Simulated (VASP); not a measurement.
All values below come from r2SCAN meta-GGA, VASP's PBE PAW potentials (set 64) (plane waves; VASP).

A VASP calculation is set up with these files.

**INCAR**
```
NELM = 100
NSW = 60   # most ionic steps
METAGGA = R2SCAN
SIGMA = 0.1
LMIXTAU = .True.
LCHARG = .False.
PREC = Accurate
ISMEAR = 1
ALGO = Normal
LREAL = .False.   # projection in real space or not
LASPH = .True.   # aspherical one-centre terms
ISIF = 3   # ions, shape and volume
ENCUT = 400   # plane-wave cut-off (eV)
SYSTEM = LuSe
IBRION = 2   # conjugate gradients
LWAVE = .False.
LMAXMIX = 6
EDIFF = 1E-6
EDIFFG = -0.01   # ionic stop
```

### KPOINTS
```
K-points
0
Gamma
  10 10 10
```

### POSCAR
```
LuSe
1
    0.0000000000     2.7972700000     2.7972700000
    2.7972700000     0.0000000000     2.7972700000
    2.7972700000     2.7972700000     0.0000000000
Lu Se
1 1
Direct
  0.0000000000   0.0000000000   0.0000000000
  0.5000000000   0.5000000000   0.5000000000
```

POTCAR, in this order: Lu_3 Se (PBE.64 set). Program: vasp_std.

What VASP printed:

**OSZICAR**
```
       N       E                     dE             d eps       ncg     rms          rms(c)
DAV:   1    -0.376703006041E+01   -0.37670E+01   -0.63447E+03  1641   0.119E+03
DAV:   2    -0.551749120226E+02   -0.51408E+02   -0.48318E+02  1723   0.406E+02
DAV:   3    -0.577590753594E+02   -0.25842E+01   -0.25291E+01  1720   0.601E+01
DAV:   4    -0.577999491647E+02   -0.40874E-01   -0.40242E-01  1768   0.460E+00
DAV:   5    -0.578013888299E+02   -0.14397E-02   -0.13651E-02  1710   0.439E-01    0.229E+01
DAV:   6    -0.559431542028E+02    0.18582E+01   -0.10228E+00  1687   0.240E+01    0.125E+01
DAV:   7    -0.559737758727E+02   -0.30622E-01   -0.24767E-01  1709   0.591E+00    0.257E+00
DAV:   8    -0.559539547426E+02    0.19821E-01   -0.26085E-01  1680   0.787E+00    0.594E-01
DAV:   9    -0.559647941044E+02   -0.10839E-01   -0.27486E-01  1790   0.578E+00    0.116E+00
DAV:  10    -0.560020267255E+02   -0.37233E-01   -0.66098E-02  1734   0.270E+00    0.355E-01
DAV:  11    -0.560029547016E+02   -0.92798E-03   -0.71034E-03  1953   0.800E-01    0.125E-01
DAV:  12    -0.560029001259E+02    0.54576E-04   -0.97003E-04  1676   0.392E-01    0.679E-02
DAV:  13    -0.560038929150E+02   -0.99279E-03   -0.63014E-04  1674   0.234E-01    0.263E-02
DAV:  14    -0.560039664393E+02   -0.73524E-04   -0.14940E-04  1846   0.112E-01    0.173E-02
DAV:  15    -0.560039841171E+02   -0.17678E-04   -0.12872E-05  1728   0.428E-02    0.127E-02
DAV:  16    -0.560039935813E+02   -0.94642E-05   -0.51837E-06  1633   0.242E-02    0.218E-03
DAV:  17    -0.560039933351E+02    0.24626E-06   -0.15741E-06   912   0.127E-02
   1 F= -.56003993E+02 E0= -.56004155E+02  d E =-.560040E+02
```

### OUTCAR
```
------------------------ aborting loop because EDIFF is reached ----------------------------------------
  FORCE on cell =-STRESS in cart. coord.  units (eV):
  Direction    XX          YY          ZZ          XY          YZ          ZX
  --------------------------------------------------------------------------------------
  Total       -0.0127032     -0.0127032     -0.0127032      0.0000000      0.0000000      0.0000000
  in kB       -0.4649323     -0.4649323     -0.4649323      0.0000000      0.0000000      0.0000000
  external PRESSURE =      -0.4649323 kB  Pullay stress =       0.0000000 kB
  volume of cell :       43.78
      direct lattice vectors                 reciprocal lattice vectors
     0.000000000  2.797270000  2.797270000    -0.178745706  0.178745706  0.178745706
     2.797270000  0.000000000  2.797270000     0.178745706 -0.178745706  0.178745706
     2.797270000  2.797270000  0.000000000     0.178745706  0.178745706 -0.178745706
 POSITION                                       TOTAL-FORCE (eV/Angst)
 -----------------------------------------------------------------------------------
      0.00000      0.00000      0.00000         0.000000      0.000000      0.000000
      2.79727      2.79727      2.79727        -0.000000     -0.000000     -0.000000
 -----------------------------------------------------------------------------------
    total drift:                                0.000000      0.000000      0.000000
  FREE ENERGIE OF THE ION-ELECTRON SYSTEM (eV)
  ---------------------------------------------------
  free  energy   TOTEN  =       -56.0039933351 eV

  energy  without entropy=      -56.0044771839  energy(sigma->0) =      -56.00415462

 reached required accuracy - stopping structural energy minimisation
```
(Selected blocks of OUTCAR.)

OUTCAR:
```
 val. band max:        6.4026642665   @ k =   0.2000   0.0000   0.0000

 cond. band min:       6.4181157838   @ k =  -0.3000   0.5000   0.2000


 Fermi energy:         6.4169122178

 k-point     1 :       0.0000    0.0000    0.0000
  band No.  band energies     occupation
      1     -22.9749      2.00000
      2     -22.9749      2.00000
      3     -22.9749      2.00000
      4     -10.3921      2.00000
      5       2.7091      2.00000
      6       2.7091      2.00000
      7       2.7091      2.00000
      8       6.1553      2.00136
      9       6.1553      2.00136
     10       6.1553      2.00136
     11       6.9863     -0.00000

 k-point     2 :       0.1000    0.0000    0.0000
  band No.  band energies     occupation
      1     -22.9932      2.00000
      2     -22.9762      2.00000
      3     -22.9762      2.00000
      4     -10.2859      2.00000
      5       1.9662      2.00000
      6       2.3964      2.00000
      7       2.3964      2.00000
      8       6.2619      2.05076
      9       6.3691      1.71549
     10       6.3691      1.71548
     11       7.5967     -0.00000

 k-point     3 :       0.2000    0.0000    0.0000
  band No.  band energies     occupation
      1     -23.0404      2.00000
      2     -22.9795      2.00000
      3     -22.9795      2.00000
      4      -9.9934      2.00000
      5       0.6131      2.00000
      6       1.7782      2.00000
      7       1.7782      2.00000
      8       6.4027      1.23846
      9       6.9031     -0.00000
     10       6.9031     -0.00000
     11       8.7723      0.00000

 k-point     4 :       0.3000    0.0000    0.0000
  band No.  band energies     occupation
      1     -23.0976      2.00000
      2     -22.9835      2.00000
      3     -22.9835      2.00000
      4      -9.5958      2.00000
      5      -0.6461      2.00000
      6       1.2123      2.00000
      7       1.2123      2.00000
      8       6.7496     -0.00003
      9       7.6959     -0.00000
...
```

The structure comes from a computed database's LuSe entry (Fm-3m); how it stands against other phases isn't given here. The relaxation met its stopping criterion at the first step, so the cell is still the starting one, with a small stress left. Lu_3 keeps the 4f shell in the core, so the band list has no 4f states. The electron count is odd and the run is not spin-polarised, which forces a metal.
